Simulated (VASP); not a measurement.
# Al(111)-(r3xr3)R30-Gd surface alloy: relaxation and electronic structure

Wanted: how Al(111)-(r3xr3)R30-Gd surface alloy relaxes, and what it costs to take an electron out.

Program: VASP 6.6.1. Level of theory: PBE with D3(BJ), 4f electrons in the core; plane waves and PAW (Al, Gd_3). Results are calculated unless marked as measured.

### 1. The structure

The cell holds 12 atoms: 11 Al and 1 Gd. Its edges and angles: a = 4.960 Å, b = 4.960 Å, c = 25.515 Å, α = 90.0°, β = 90.0°, γ = 60.0°. Vacuum lies along c.

Coordinates:

```cif
data_structure
_symmetry_space_group_name_H-M 'P 1'
_symmetry_Int_Tables_number 1
_cell_length_a 4.9602
_cell_length_b 4.9602
_cell_length_c 25.5148
_cell_angle_alpha 90.000
_cell_angle_beta 90.000
_cell_angle_gamma 60.000
_cell_volume 543.66
loop_
_atom_site_label
_atom_site_type_symbol
_atom_site_fract_x
_atom_site_fract_y
_atom_site_fract_z
_atom_site_occupancy
Al1 Al 0.00000 0.00000 0.33314 1
Al2 Al 0.33333 0.33333 0.33314 1
Al3 Al 0.66667 0.66667 0.33314 1
Al4 Al 0.00000 0.66667 0.42478 1
Al5 Al 0.33333 0.00000 0.42478 1
Al6 Al 0.66667 0.33333 0.42478 1
Al7 Al 0.00000 0.33333 0.51643 1
Al8 Al 0.33333 0.66667 0.51643 1
Al9 Al 0.66667 0.00000 0.51643 1
Al10 Al 0.00000 0.00000 0.60807 1
Al11 Al 0.33333 0.33333 0.60807 1
Gd12 Gd 0.66667 0.66667 0.66686 1
```

### 2. Relaxing the slab

All atoms relax at the fixed cell.

INCAR reads:

```
SYSTEM = GdAl11
PREC = Normal
ENCUT = 300
EDIFF = 1E-05
NELM = 120
ISMEAR = -1
SIGMA = 0.1
LREAL = .FALSE.
ALGO = Fast
GGA = PE
IVDW = 12
NBANDS = 33
LASPH = .TRUE.
LORBIT = 11
LWAVE = .FALSE.
LCHARG = .FALSE.
KPAR = 4
IBRION = 2
NSW = 40
ISIF = 2
EDIFFG = -0.03
POTIM = 0.4
MAXMIX = 40
IDIPOL = 3
LDIPOL = .TRUE.
DIPOL = 0.5 0.5 0.476
```

POSCAR reads:

```
GdAl11
1.0
    4.9602167291      0.0000000000      0.0000000000
    2.4801083646      4.2956736957      0.0000000000
    0.0000000000      0.0000000000     25.5148057707
Al Gd
11 1
Direct
    0.0000000000      0.0000000000      0.3331399062
    0.3333333300      0.3333333300      0.3331399062
    0.6666666700      0.6666666700      0.3331399062
    0.0000000000      0.6666666700      0.4247835037
    0.3333333300      0.0000000000      0.4247835037
    0.6666666700      0.3333333300      0.4247835037
    0.0000000000      0.3333333300      0.5164271011
    0.3333333300      0.6666666700      0.5164271011
    0.6666666700      0.0000000000      0.5164271011
    0.0000000000      0.0000000000      0.6080706986
    0.3333333300      0.3333333300      0.6080706986
    0.6666666700      0.6666666700      0.6668600938
```

KPOINTS reads:

```
Automatic mesh
0
Gamma
9 9 1
0 0 0
```

The projector-augmented-wave data sets are Al and Gd_3 (PBE family, release 64).

On the command line:

```
mpirun -np 4 vasp_std
```

What it wrote:

```text
[banner, memory and clock lines left out]
running    4 mpi-ranks, on    1 nodes
 distrk:  each k-point on    1 cores,    4 groups
 distr:  one band on    1 cores,    1 groups

 POSCAR found type information on POSCAR AlGd
 POSCAR found :  2 types and      12 ions
 LDA part: xc-table for (Slater+PW92), standard interpolation
 POSCAR, INCAR and KPOINTS ok, starting setup
 FFT: planning ... GRIDC
 FFT: planning ... GRID_SOFT
 FFT: planning ... GRID
 WAVECAR not read
 entering main loop
       N       E                     dE             d eps       ncg     rms          rms(c)
DAV:   1     0.824040212080E+02    0.82404E+02   -0.11242E+04   888   0.607E+02
DAV:   2    -0.405371541459E+02   -0.12294E+03   -0.11737E+03  1012   0.137E+02
DAV:   3    -0.467571510991E+02   -0.62200E+01   -0.60255E+01  1096   0.277E+01
DAV:   4    -0.470214063178E+02   -0.26426E+00   -0.26344E+00  1304   0.621E+00
DAV:   5    -0.470287095668E+02   -0.73032E-02   -0.73009E-02  1320   0.940E-01    0.115E+01
RMM:   6    -0.541912062985E+02   -0.71625E+01   -0.23796E+01   963   0.751E+00    0.173E+01
RMM:   7    -0.443054635963E+02    0.98857E+01   -0.13198E+00   832   0.276E+00    0.860E+00
RMM:   8    -0.482967506547E+02   -0.39913E+01   -0.26796E+00   994   0.320E+00    0.963E+00
RMM:   9    -0.438111269112E+02    0.44856E+01   -0.82804E-01   989   0.200E+00    0.134E+00
RMM:  10    -0.437622240276E+02    0.48903E-01   -0.15496E-01  1029   0.988E-01    0.595E-01
RMM:  11    -0.437567223370E+02    0.55017E-02   -0.70393E-02   936   0.679E-01    0.348E-01
RMM:  12    -0.437494032581E+02    0.73191E-02   -0.17192E-02  1050   0.333E-01    0.192E-01
RMM:  13    -0.437503157601E+02   -0.91250E-03   -0.97698E-03   998   0.185E-01    0.128E-01
RMM:  14    -0.437510300764E+02   -0.71432E-03   -0.40091E-03   946   0.128E-01    0.930E-02
RMM:  15    -0.437518438755E+02   -0.81380E-03   -0.17067E-03   889   0.900E-02    0.636E-02
RMM:  16    -0.437521876796E+02   -0.34380E-03   -0.88288E-04   913   0.557E-02    0.222E-02
RMM:  17    -0.437526007901E+02   -0.41311E-03   -0.63261E-04   866   0.361E-02    0.145E-02
RMM:  18    -0.437528324036E+02   -0.23161E-03   -0.69309E-04   750   0.223E-02    0.172E-02
RMM:  19    -0.437529619922E+02   -0.12959E-03   -0.75616E-04   634   0.148E-02    0.142E-02
RMM:  20    -0.437530456906E+02   -0.83698E-04   -0.16284E-04   634   0.138E-02    0.107E-02
RMM:  21    -0.437530687406E+02   -0.23050E-04   -0.77364E-05   531   0.761E-03    0.755E-03
RMM:  22    -0.437530995953E+02   -0.30855E-04   -0.29940E-05   514   0.704E-03    0.495E-03
RMM:  23    -0.437531266442E+02   -0.27049E-04   -0.18245E-05   500   0.617E-03    0.186E-03
RMM:  24    -0.437531423829E+02   -0.15739E-04   -0.93182E-06   376   0.420E-03    0.196E-03
RMM:  25    -0.437531490681E+02   -0.66852E-05   -0.62261E-06   335   0.365E-03
   1 F= -.46863970E+02 E0= -.46728672E+02  d E =-.468640E+02
 curvature:   0.00 expect dE= 0.000E+00 dE for cont linesearch  0.000E+00
 trial: gam= 0.00000 g(F)=  0.562E-01 g(S)=  0.000E+00 ort = 0.000E+00 (trialstep = 0.100E+01)
 search vector abs. value=  0.562E-01
 bond charge predicted
       N       E                     dE             d eps       ncg     rms          rms(c)
DAV:   1    -0.437720827793E+02   -0.18940E-01   -0.26046E+00   924   0.604E+00    0.108E+00
RMM:   2    -0.438009351612E+02   -0.28852E-01   -0.25264E-01  1043   0.185E+00    0.644E-01
RMM:   3    -0.438004632449E+02    0.47192E-03   -0.49924E-02  1093   0.888E-01    0.179E-01
RMM:   4    -0.438016951136E+02   -0.12319E-02   -0.12917E-02  1229   0.395E-01    0.185E-01
RMM:   5    -0.438018489466E+02   -0.15383E-03   -0.16917E-03  1143   0.155E-01    0.156E-01
RMM:   6    -0.438018488322E+02    0.11447E-06   -0.56179E-04  1049   0.836E-02    0.864E-02
RMM:   7    -0.438019763879E+02   -0.12756E-03   -0.47605E-04   862   0.675E-02    0.797E-02
RMM:   8    -0.438019680392E+02    0.83487E-05   -0.20309E-04   840   0.475E-02    0.736E-02
RMM:   9    -0.438019835959E+02   -0.15557E-04   -0.81957E-05   769   0.283E-02    0.371E-02
RMM:  10    -0.438019889230E+02   -0.53271E-05   -0.24487E-05   603   0.170E-02
   2 F= -.46918498E+02 E0= -.46784154E+02  d E =-.545279E-01
[... from here on, the cycles between the ionic steps are left out ...]
   3 F= -.47061263E+02 E0= -.46929590E+02  d E =-.197292E+00
   4 F= -.47253783E+02 E0= -.47126508E+02  d E =-.389813E+00
   5 F= -.47234724E+02 E0= -.47118480E+02  d E =-.370754E+00
   6 F= -.47321251E+02 E0= -.47198620E+02  d E =-.457281E+00
   7 F= -.47424189E+02 E0= -.47308757E+02  d E =-.102938E+00
   8 F= -.47457511E+02 E0= -.47347332E+02  d E =-.136260E+00
   9 F= -.47504295E+02 E0= -.47397184E+02  d E =-.467834E-01
  10 F= -.47516789E+02 E0= -.47412054E+02  d E =-.592779E-01
  11 F= -.47557766E+02 E0= -.47456364E+02  d E =-.409771E-01
  12 F= -.47565443E+02 E0= -.47466147E+02  d E =-.486536E-01
  13 F= -.47568305E+02 E0= -.47469534E+02  d E =-.286205E-02
  14 F= -.47568469E+02 E0= -.47469607E+02  d E =-.302630E-02
 curvature:  -1.75 expect dE=-0.973E-03 dE for cont linesearch -0.295E-05
 trial: gam= 0.28569 g(F)=  0.556E-03 g(S)=  0.000E+00 ort = 0.544E-04 (trialstep = 0.412E+01)
 search vector abs. value=  0.730E-03
 bond charge predicted
       N       E                     dE             d eps       ncg     rms          rms(c)
DAV:   1    -0.442293453743E+02    0.17127E-02   -0.37053E-01   794   0.248E+00    0.520E-01
RMM:   2    -0.442318141089E+02   -0.24687E-02   -0.28214E-02  1060   0.722E-01    0.302E-01
RMM:   3    -0.442320684215E+02   -0.25431E-03   -0.67443E-03  1099   0.328E-01    0.426E-02
RMM:   4    -0.442322641498E+02   -0.19573E-03   -0.10124E-03  1183   0.125E-01    0.837E-02
RMM:   5    -0.442322776215E+02   -0.13472E-04   -0.19259E-04   784   0.550E-02    0.521E-02
RMM:   6    -0.442323986336E+02   -0.12101E-03   -0.84648E-05   649   0.333E-02    0.290E-02
RMM:   7    -0.442324685491E+02   -0.69915E-04   -0.30375E-05   605   0.198E-02    0.173E-02
RMM:   8    -0.442324915367E+02   -0.22988E-04   -0.10092E-05   548   0.128E-02    0.184E-02
RMM:   9    -0.442325058874E+02   -0.14351E-04   -0.41981E-06   484   0.884E-03    0.135E-02
RMM:  10    -0.442325186957E+02   -0.12808E-04   -0.22014E-06   438   0.642E-03    0.109E-02
RMM:  11    -0.442325322018E+02   -0.13506E-04   -0.21528E-06   436   0.540E-03    0.124E-02
RMM:  12    -0.442325355611E+02   -0.33593E-05   -0.93015E-07   355   0.451E-03
  15 F= -.47569488E+02 E0= -.47471062E+02  d E =-.101850E-02
 trial-energy change:   -0.001019  1 .order   -0.001100   -0.002353    0.000153
 step:   3.8104(harm=  3.8659)  dis= 0.01396  next Energy=   -47.569493 (dE=-0.102E-02)
 reached required accuracy - stopping structural energy minimisation
```

Run time: 2.5 min. Hardware: 4 MPI ranks of Intel Xeon 6975P-C (Granite Rapids), shared host; peak memory 1.2 GiB; 9.1 min of CPU time.

The logs omit lines about the potential files and the build; timing stands in the text.

From OUTCAR (step 2):

```text
ion  position               nearest neighbor table
   1  0.000  0.000  0.333-   2 2.86   3 2.86   6 2.86   5 2.86   4 2.86   3 2.86   2 2.86   2 2.86
                             3 2.86
   2  0.333  0.333  0.333-   3 2.86   3 2.86   1 2.86   5 2.86   4 2.86   1 2.86   1 2.86   6 2.86
                             3 2.86
   3  0.667  0.667  0.333-   2 2.86   2 2.86   1 2.86   4 2.86   5 2.86   1 2.86   1 2.86   6 2.86
                             2 2.86
   4  0.000  0.667  0.425-   6 2.86   5 2.86   9 2.86   8 2.86   3 2.86   1 2.86   2 2.86   6 2.86
                             5 2.86   5 2.86   6 2.86   7 2.86
   5  0.333  0.000  0.425-   6 2.86   4 2.86   7 2.86   8 2.86   1 2.86   2 2.86   3 2.86   4 2.86
                             6 2.86   4 2.86   6 2.86   9 2.86
   6  0.667  0.333  0.425-   5 2.86   4 2.86   7 2.86   9 2.86   1 2.86   4 2.86   5 2.86   4 2.86
                             5 2.86   8 2.86   2 2.86   3 2.86
   7  0.000  0.333  0.516-   8 2.86   9 2.86   5 2.86   6 2.86  11 2.86  10 2.86   9 2.86   8 2.86
                             9 2.86   8 2.86   4 2.86
   8  0.333  0.667  0.516-   9 2.86   7 2.86   4 2.86   5 2.86  10 2.86   7 2.86   9 2.86   9 2.86
                             7 2.86   6 2.86  11 2.86
   9  0.667  0.000  0.516-   8 2.86   7 2.86   4 2.86   6 2.86  10 2.86  11 2.86   7 2.86   7 2.86
                             8 2.86   8 2.86   5 2.86
  10  0.000  0.000  0.608-  11 2.86   8 2.86   9 2.86   7 2.86  11 2.86  11 2.86  12 3.23  12 3.23
                            12 3.23
  11  0.333  0.333  0.608-  10 2.86   7 2.86   9 2.86  10 2.86  10 2.86   8 2.86  12 3.23  12 3.23
                            12 3.23
  12  0.667  0.667  0.667-  11 3.23  11 3.23  10 3.23  10 3.23  10 3.23  11 3.23

  LATTYP: Found a hexagonal cell.
 ALAT       =     4.9602167291
 C/A-ratio  =     5.1438893024

 Subroutine GETGRP returns: Found  6 space group operations
 (whereof  3 operations were pure point group operations)

The static configuration has the point symmetry C_3 .
 The point group associated with its full space group is C_3v.

 Found     12 irreducible k-points:

   k-points           NKPTS =     12   k-points in BZ     NKDIM =     12   number of bands    NBANDS=     33

   dimension x,y,z NGX =    24 NGY =   24 NGZ =  108
   dimension x,y,z NGXF=    48 NGYF=   48 NGZF=  216

   ENCUT  =  300.0 eV  22.05 Ry    4.70 a.u.   7.01  7.01 36.03*2*pi/ulx,y,z

   NELECT =      42.0000    total number of electrons

 k-points in reciprocal lattice and weights: Automatic mesh
   0.00000000  0.00000000  0.00000000       0.012
   0.11111111  0.00000000  0.00000000       0.074
   0.22222222  0.00000000  0.00000000       0.074
   0.33333333  0.00000000  0.00000000       0.074
   0.44444444  0.00000000  0.00000000       0.074
   0.22222222  0.11111111  0.00000000       0.074
   0.33333333  0.11111111  0.00000000       0.148
   0.44444444  0.11111111  0.00000000       0.148
  -0.44444444  0.11111111  0.00000000       0.074
   0.44444444  0.22222222  0.00000000       0.074
  -0.44444444  0.22222222  0.00000000       0.148
  -0.33333333  0.33333333  0.00000000       0.025

 Edisp (eV)   -3.33740

 dipolmoment           0.000000      0.000000     -0.145745 electrons x Angstroem

 average (electrostatic) potential at core
       1 -79.8313       2 -79.8313       3 -79.7456       4 -79.6960       5 -79.6960
       6 -79.6960       7 -79.5882       8 -79.5882       9 -79.5882      10 -79.4132
      11 -79.4132      12 -39.0588

 E-fermi :   0.8891

 k-point     1 :       0.0000    0.0000    0.0000
  band No.  band energies     occupation
    ...
     21      -0.0827      1.99988
     22      -0.0827      1.99988
     23       0.6899      1.75980
     24       0.6899      1.75979
     25       0.7444      1.61890
     26       1.2021      0.08372
     27       1.4399      0.00807
     28       2.3009      0.00000
     29       2.4213      0.00000
     30       2.4213      0.00000
    ...

 k-point     2 :       0.1111    0.0000    0.0000
  band No.  band energies     occupation
    ...
     21       0.0619      1.99949
     22       0.2061      1.99784
     23       0.5084      1.95652
     24       0.7995      1.42002
     25       0.9210      0.84148
     26       1.6150      0.00141
     27       1.7517      0.00036
     28       2.0370      0.00002
     29       2.2797      0.00000
     30       2.6139      0.00000
    ...

 k-point     3 :       0.2222    0.0000    0.0000
  band No.  band energies     occupation
    ...
     19      -0.1367      1.99993
     20       0.1909      1.99814
     21       0.4366      1.97856
     22       0.9405      0.74819
     23       0.9875      0.54394
     24       1.2083      0.07891
     25       1.3091      0.02955
     26       1.8102      0.00020
     27       2.1349      0.00001
     28       2.4746      0.00000
    ...

 Edisp (eV)   -3.33695

  Total       0.43615     0.43615    -0.15533     0.00000     0.00000    -0.00000
  in kB       1.28537     1.28537    -0.45778     0.00000     0.00000    -0.00000
  external pressure =        0.70 kB  Pullay stress =        0.00 kB

  energy-cutoff  :      300.00
  volume of cell :      543.66
      direct lattice vectors                 reciprocal lattice vectors
     4.960216729  0.000000000  0.000000000     0.201604094 -0.116396178  0.000000000
     2.480108365  4.295673696  0.000000000     0.000000000  0.232792356  0.000000000
     0.000000000  0.000000000 25.514805771     0.000000000  0.000000000  0.039192930

 POSITION                                       TOTAL-FORCE (eV/Angst)
 -----------------------------------------------------------------------------------
      0.00000      0.00000      8.72832         0.000000      0.000000      0.000630
      2.48011      1.43189      8.72832         0.000000     -0.000000      0.000630
      4.96022      2.86378      8.69561         0.000000      0.000000      0.021166
      6.61216      2.86378     11.00141        -0.002414     -0.000000     -0.018592
      4.13424      4.29441     11.00141         0.001207     -0.002091     -0.018592
      4.13424      1.43315     11.00141         0.001207      0.002091     -0.018592
      5.76401      1.47157     13.22486        -0.005016      0.008687      0.007538
      3.35263      2.86378     13.22486         0.010031      0.000000      0.007538
      5.76401      4.25599     13.22486        -0.005016     -0.008687      0.007538
      0.00000      0.00000     15.34821         0.000000      0.000000      0.004424
      2.48011      1.43189     15.34821         0.000000     -0.000000      0.004424
      4.96022      2.86378     16.06133         0.000000      0.000000      0.001888
 -----------------------------------------------------------------------------------
    total drift:                               -0.000008     -0.000001      0.001028

  FREE ENERGIE OF THE ION-ELECTRON SYSTEM (eV)
  ---------------------------------------------------
  free  energy   TOTEN  =       -47.5694875243 eV

  energy  without entropy=      -47.3726364927  energy(sigma->0) =      -47.47106201

 reached required accuracy - stopping structural energy minimisation

 vacuum level on the upper side and lower side of the slab         3.374         4.604

 total charge
# of ion       s       p       d       tot
------------------------------------------
    1        0.456   0.312   0.000   0.768
    2        0.456   0.312   0.000   0.768
    3        0.459   0.312   0.000   0.771
    4        0.430   0.359   0.000   0.788
    5        0.430   0.359   0.000   0.788
    6        0.430   0.359   0.000   0.788
    7        0.429   0.368   0.000   0.797
    8        0.429   0.368   0.000   0.797
    9        0.429   0.368   0.000   0.797
   10        0.450   0.379   0.000   0.828
   11        0.450   0.379   0.000   0.828
   12        0.282   6.297   1.347   7.926
--------------------------------------------------
tot          5.131  10.169   1.347  16.646

[... 3 further parts left out ...]
```

CONTCAR:

```
GdAl11
   1.00000000000000
     4.9602167290999999    0.0000000000000000    0.0000000000000000
     2.4801083645999999    4.2956736956999997    0.0000000000000000
     0.0000000000000000    0.0000000000000000   25.5148057707000007
  Al              Gd
    11     1
Direct
     0.0000000000000000    0.0000000000000000    0.3420885649665409
     0.3333333300000021    0.3333333300000021    0.3420885649665409
     0.6666666699999979    0.6666666699999979    0.3408064962248814
     0.9997060431611723    0.6666666699999979    0.4311776745640082
     0.3336272868388297    0.9997060431611723    0.4311776745640082
     0.6666666699999979    0.3336272868388297    0.4311776745640082
     0.9907627550543171    0.3425705749456850    0.5183210369587580
     0.3425705749456850    0.6666666699999979    0.5183210369587580
     0.6666666699999979    0.9907627550543171    0.5183210369587580
     0.0000000000000000    0.0000000000000000    0.6015413202750368
     0.3333333300000021    0.3333333300000021    0.6015413202750368
     0.6666666699999979    0.6666666699999979    0.6294906227236703
```

The data set Gd_3 holds the 4f electrons frozen in the core, so no f bands or f moments appear. Dispersion corrections of this kind ignore metallic screening and tend to overbind metals. The run keeps the 6 symmetry operations of its start, so it cannot find a distortion of lower symmetry.

Relaxation path:

```
step  energy less that of the first step (eV)  largest force (eV/Å)
   1                                   0.0000                1.1150
   2                                  -0.0545                1.0478
   3                                  -0.1973                0.8585
   4                                  -0.3898                0.5200
   5                                  -0.3708                0.8229
   6                                  -0.4573                0.4266
   7                                  -0.5602                0.2348
   8                                  -0.5935                0.3260
   9                                  -0.6403                0.2506
  10                                  -0.6528                0.2800
  11                                  -0.6938                0.1176
  12                                  -0.7015                0.1022
  13                                  -0.7043                0.0690
  14                                  -0.7045                0.0671
  15                                  -0.7055                0.0212
```

The atoms that moved most (Å):

```
atom     dx      dy      dz  length
Gd12  0.000   0.000  -0.953   0.953
 Al1  0.000   0.000   0.228   0.228
 Al2  0.000   0.000   0.228   0.228
 Al3  0.000   0.000   0.196   0.196
Al10  0.000   0.000  -0.167   0.167
Al11  0.000   0.000  -0.167   0.167
 Al5  0.001  -0.001   0.163   0.163
 Al6  0.001   0.001   0.163   0.163
```

Final coordinates:

```cif
data_structure
_symmetry_space_group_name_H-M 'P 1'
_symmetry_Int_Tables_number 1
_cell_length_a 4.9602
_cell_length_b 4.9602
_cell_length_c 25.5148
_cell_angle_alpha 90.000
_cell_angle_beta 90.000
_cell_angle_gamma 60.000
_cell_volume 543.66
loop_
_atom_site_label
_atom_site_type_symbol
_atom_site_fract_x
_atom_site_fract_y
_atom_site_fract_z
_atom_site_occupancy
Al1 Al 0.00000 0.00000 0.34209 1
Al2 Al 0.33333 0.33333 0.34209 1
Al3 Al 0.66667 0.66667 0.34081 1
Al4 Al 0.99971 0.66667 0.43118 1
Al5 Al 0.33363 0.99971 0.43118 1
Al6 Al 0.66667 0.33363 0.43118 1
Al7 Al 0.99076 0.34257 0.51832 1
Al8 Al 0.34257 0.66667 0.51832 1
Al9 Al 0.66667 0.99076 0.51832 1
Al10 Al 0.00000 0.00000 0.60154 1
Al11 Al 0.33333 0.33333 0.60154 1
Gd12 Gd 0.66667 0.66667 0.62949 1
```

This step gave:

```yaml
electronic_cycles: 190
electrons: 42
free_energy_toten: -47.57 eV
energy_at_zero_smearing: -47.47 eV
fermi_energy: 0.8891 eV
metallic: yes
dipole_moment: 0, 0, -0.1457 e·Å
```

The run ended after 15 ionic steps, 0.706 eV below its first step, once the forces on the free atoms met EDIFFG = -0.03.

VASP counts the dipole in electrons times Å, so a positive number points the physical dipole along −c.

(Part 1 of 3 ends here.)

[Lines on the potential files, build, host, timing and source positions are cut from VASP's logs without a mark.]

[Logs are printed without paths, hosts, clocks, repeated set-up lines and the standing remarks that a program may print on its own settings, such as how far it seeks lower states.]

[Hosts, paths, dates, database ids (printed as entryN), source tags and the programs' standing remarks are cut or masked in the printed files.]

[Runs that stopped without an error message from VASP are left out.]

[In band tables of VASP the shares of atoms and orbitals are scaled to a sum of 1 inside the atoms' spheres.]
